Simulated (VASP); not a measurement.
VASP runs on SiRu$_{2}$ (space group P6_3/mmc) share one base input (PBE GGA, plane waves, VASP's PBE PAW potentials (set 64)) and change the settings named in each case.

### INCAR
```
! general
SYSTEM   =  SiRu2
PREC     =  Accurate
ENCUT    =  300
LREAL    =  .FALSE.
LASPH    =  .TRUE.

! electronic loop
EDIFF    =  1E-6
NELM     =  100
ALGO     =  Normal
LMAXMIX  =  4

! smearing
ISMEAR   =  0
SIGMA    =  0.05

! functional
GGA      =  PE

! ions
ISIF     =  2

! output
LWAVE    =  .FALSE.
LCHARG   =  .FALSE.
```

### KPOINTS
```
Automatic mesh
0
Gamma
5 5 4
0 0 0
```

File POSCAR:
```
SiRu2
1
    3.9947260000     0.0000000000     0.0000000000
   -1.9973640000     3.4595340000     0.0000000000
    0.0000000000     0.0000000000     4.8946370000
Si Ru
2 4
Direct
  0.3333330000   0.6666670000   0.2500000000
  0.6666670000   0.3333330000   0.7500000000
  0.0000000000   0.0000000000   0.0000000000
  0.0000000000   0.0000000000   0.5000000000
  0.3333330000   0.6666670000   0.7500000000
  0.6666670000   0.3333330000   0.2500000000
```

POTCAR, in this order: Si Ru_pv (PBE.64 set). Program: vasp_std.

```csv
change,E(σ→0) (eV/atom),pressure (GPa),−TS (eV)
base run,-7.7348,64.52,-0.0135
"GGA removed, POTCAR Si Ru_pv (LDA.64 set)",-9.0721,48.70,-0.0132
"GGA_COMPAT = .FALSE., LNONCOLLINEAR = .TRUE., LSORBIT = .TRUE., MAGMOM = 0.0 0.0 0.0 0.0 0.0 0.0 0.0 0.0 0.0 0.0 0.0 0.0 0.0 0.0 0.0 0.0 0.0 0.0, program vasp_ncl",-7.8226,___,___
KPOINTS 7×7×5 Γ-centred mesh,-7.7320,___,___
```

**Question.** What belongs in the gaps?

**Answer.** 
- KPOINTS 7×7×5 Γ-centred mesh, pressure (GPa): 64.71
- KPOINTS 7×7×5 Γ-centred mesh, −TS (eV): -0.0124
- GGA_COMPAT = .FALSE., LNONCOLLINEAR = .TRUE., LSORBIT = .TRUE., MAGMOM = 0.0 0.0 0.0 0.0 0.0 0.0 0.0 0.0 0.0 0.0 0.0 0.0 0.0 0.0 0.0 0.0 0.0 0.0, program vasp_ncl, pressure (GPa): 64.67
- GGA_COMPAT = .FALSE., LNONCOLLINEAR = .TRUE., LSORBIT = .TRUE., MAGMOM = 0.0 0.0 0.0 0.0 0.0 0.0 0.0 0.0 0.0 0.0 0.0 0.0 0.0 0.0 0.0 0.0 0.0 0.0, program vasp_ncl, −TS (eV): -0.0131

Energies of different potentials or functionals have different zeros.  At 300 eV the pressure can carry a Pulay error. Spin–orbit coupling shifts the pressure and −TS by less than the denser k-mesh does, so the 5×5×4 mesh doesn't resolve its effect on them.

Left out are runs that ran out of time, are held back, or changed the cell or the kind of run, fixed moments of cells without a moment, rows past the twelfth, gaps on odd meshes, pressures of charged cells and columns that move by less than the noise.

The structure was generated: SiRu2 was put into an ordered model structure, which need not be its known phase. The cell was not relaxed at this level, its lattice was scaled by up to 2.5 %, and the high pressures show that it is strongly compressed.
